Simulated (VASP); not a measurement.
Method: vdW-DF2, VASP's PBE PAW potentials (set 64) (plane waves; VASP 6.6.1).

VASP input:

KPOINTS:
```
Automatic mesh
0
Gamma
10 10 6
0 0 0
```

**POSCAR**
```
Dy
1
    1.8364885470    -3.1808912573    -0.0000000000
    1.8364885470     3.1808912573    -0.0000000000
    0.0000000000     0.0000000000     5.6768372512
Dy
2
Direct
  0.3333330000   0.6666670000   0.2500000000
  0.6666670000   0.3333330000   0.7500000000
```

**INCAR**
```
SYSTEM = Dy
PREC = Accurate; ENCUT = 520; LREAL = .False.
LASPH = .True.
EDIFF = 1E-6; NELM = 100; ALGO = Normal
LMAXMIX = 6
ISMEAR = 1; SIGMA = 0.1
GGA = ML; LUSE_VDW = .True.; AGGAC = 0.0
ZAB_VDW = -1.8867
IBRION = 2; NSW = 60; ISIF = 3
EDIFFG = -0.01
LWAVE = .False.; LCHARG = .False.
```

POTCAR, in this order: Dy_3 (PBE.64 set). Program: vasp_std.

The resulting files:

File OSZICAR:
```
       N       E                     dE             d eps       ncg     rms          rms(c)
DAV:   1     0.538270997748E+02    0.53827E+02   -0.88273E+03  1456   0.124E+03
DAV:   2     0.613058049188E+00   -0.53214E+02   -0.52130E+02  1461   0.305E+02
DAV:   3    -0.262445200752E+01   -0.32375E+01   -0.29848E+01  2057   0.400E+01
DAV:   4    -0.275029784917E+01   -0.12585E+00   -0.12476E+00  2028   0.858E+00
DAV:   5    -0.275380950614E+01   -0.35117E-02   -0.35096E-02  2017   0.956E-01    0.220E+01
DAV:   6    -0.278162540566E+01   -0.27816E-01   -0.27401E-02  1981   0.155E+00    0.132E+01
DAV:   7    -0.280412485556E+01   -0.22499E-01   -0.56743E-02  2064   0.235E+00    0.280E-01
DAV:   8    -0.280446712756E+01   -0.34227E-03   -0.32640E-03  1746   0.483E-01    0.135E-01
DAV:   9    -0.280462362578E+01   -0.15650E-03   -0.33928E-04  1799   0.163E-01    0.323E-02
DAV:  10    -0.280461677422E+01    0.68516E-05   -0.12231E-04  1941   0.901E-02    0.835E-02
DAV:  11    -0.280461871715E+01   -0.19429E-05   -0.29158E-05  1676   0.423E-02    0.236E-03
DAV:  12    -0.280461989104E+01   -0.11739E-05   -0.17791E-06  1116   0.141E-02    0.497E-03
DAV:  13    -0.280461970873E+01    0.18231E-06   -0.42498E-07   918   0.878E-03
   1 F= -.28046197E+01 E0= -.28053527E+01  d E =-.280462E+01
       N       E                     dE             d eps       ncg     rms          rms(c)
DAV:   1    -0.280492352331E+01   -0.30363E-03   -0.54462E-03  1466   0.596E-01    0.899E-02
DAV:   2    -0.280473643742E+01    0.18709E-03   -0.44259E-04  1731   0.225E-01    0.423E-02
DAV:   3    -0.280464950924E+01    0.86928E-04   -0.21596E-04  2182   0.121E-01    0.152E-02
DAV:   4    -0.280464790772E+01    0.16015E-05   -0.11537E-05  1842   0.286E-02    0.113E-02
DAV:   5    -0.280464475951E+01    0.31482E-05   -0.14148E-06  1131   0.865E-03    0.118E-03
DAV:   6    -0.280464473507E+01    0.24446E-07   -0.88271E-08   818   0.333E-03
   2 F= -.28046447E+01 E0= -.28053907E+01  d E =-.250263E-04
```

File OUTCAR:
```
------------------------ aborting loop because EDIFF is reached ----------------------------------------
  FORCE on cell =-STRESS in cart. coord.  units (eV):
  Direction    XX          YY          ZZ          XY          YZ          ZX
  --------------------------------------------------------------------------------------
  Total       -0.0036445     -0.0036445     -0.0083023      0.0000000     -0.0000000      0.0000000
  in kB       -0.0878562     -0.0878562     -0.2001363      0.0000000     -0.0000000      0.0000000
  external PRESSURE =      -0.1252829 kB  Pullay stress =       0.0000000 kB
  volume of cell :       66.46
      direct lattice vectors                 reciprocal lattice vectors
     1.837795257 -3.183154545  0.000000000     0.272065127 -0.157076885 -0.000000000
     1.837795257  3.183154545  0.000000000     0.272065127  0.157076885  0.000000000
     0.000000000 -0.000000000  5.680630873     0.000000000  0.000000000  0.176036786
 POSITION                                       TOTAL-FORCE (eV/Angst)
 -----------------------------------------------------------------------------------
      1.83780      1.06105      1.42016         0.000000      0.000000      0.000000
      1.83780     -1.06105      4.26047         0.000000     -0.000000      0.000000
 -----------------------------------------------------------------------------------
    total drift:                                0.000004      0.000107     -0.000011
  FREE ENERGIE OF THE ION-ELECTRON SYSTEM (eV)
  ---------------------------------------------------
  free  energy   TOTEN  =        -2.8046447351 eV

  energy  without entropy=       -2.8068826056  energy(sigma->0) =       -2.80539069

 reached required accuracy - stopping structural energy minimisation
```
(Selected blocks of OUTCAR.)

**CONTCAR**
```
Dy
   1.00000000000000
     1.8377952567844755   -3.1831545445814649    0.0000000000000000
     1.8377952567844755    3.1831545445814649    0.0000000000000000
     0.0000000000000000   -0.0000000000000000    5.6806308729723876
  Dy
     2
Direct
     0.3333330000000032    0.6666669999999968    0.2500000000000000
     0.6666669999999968    0.3333330000000032    0.7500000000000000
```

File OUTCAR:
```
 val. band max:        3.0081808329   @ k =   0.2000   0.2000   0.3333

 cond. band min:       3.0363626445   @ k =   0.4000  -0.0000   0.1667


 Fermi energy:         3.0186502035

 k-point     1 :       0.0000    0.0000    0.0000
  band No.  band energies     occupation
      1     -20.6906      2.00000
      2     -20.2046      2.00000
      3     -20.2046      2.00000
      4     -20.1025      2.00000
      5     -20.1025      2.00000
      6     -20.0483      2.00000
      7      -1.9747      2.00000
      8       0.9237      2.00000
      9       4.3300     -0.00000
     10       4.6571     -0.00000
     11       4.6571     -0.00000
     12       5.1304      0.00000
     13       5.3373      0.00000

 k-point     2 :       0.1000    0.0000    0.0000
  band No.  band energies     occupation
      1     -20.6723      2.00000
      2     -20.2398      2.00000
      3     -20.2170      2.00000
      4     -20.1400      2.00000
      5     -20.1068      2.00000
      6     -20.0579      2.00000
      7      -1.7508      2.00000
      8       1.1374      2.00000
      9       4.0312     -0.00000
     10       4.1982     -0.00000
     11       4.8675     -0.00000
     12       5.0936      0.00000
     13       5.4747      0.00000

 k-point     3 :       0.2000    0.0000    0.0000
  band No.  band energies     occupation
      1     -20.6206      2.00000
      2     -20.3323      2.00000
      3     -20.2482      2.00000
      4     -20.2350      2.00000
      5     -20.1193      2.00000
      6     -20.0864      2.00000
      7      -1.1228      2.00000
      8       1.6665      2.00000
      9       3.3697     -0.00001
     10       3.5493     -0.00000
     11       4.6256     -0.00000
     12       5.0959      0.00000
     13       5.1066      0.00000

 k-point     4 :       0.3000   -0.0000    0.0000
  band No.  band energies     occupation
      1     -20.5461      2.00000
      2     -20.4474      2.00000
      3     -20.3463      2.00000
...
```

The 4f electrons are frozen in the core of the lanthanide potential, so 4f levels and their magnetism are missing. The run gives a metal: the band maximum and minimum in OUTCAR are only mesh levels on either side of the Fermi energy, not the edges of a gap.

The crystal is elemental Dy in the hcp structure. This run relaxes it. Symmetry was kept, so distortions that lower it aren't found. The start is the result of an earlier pass.
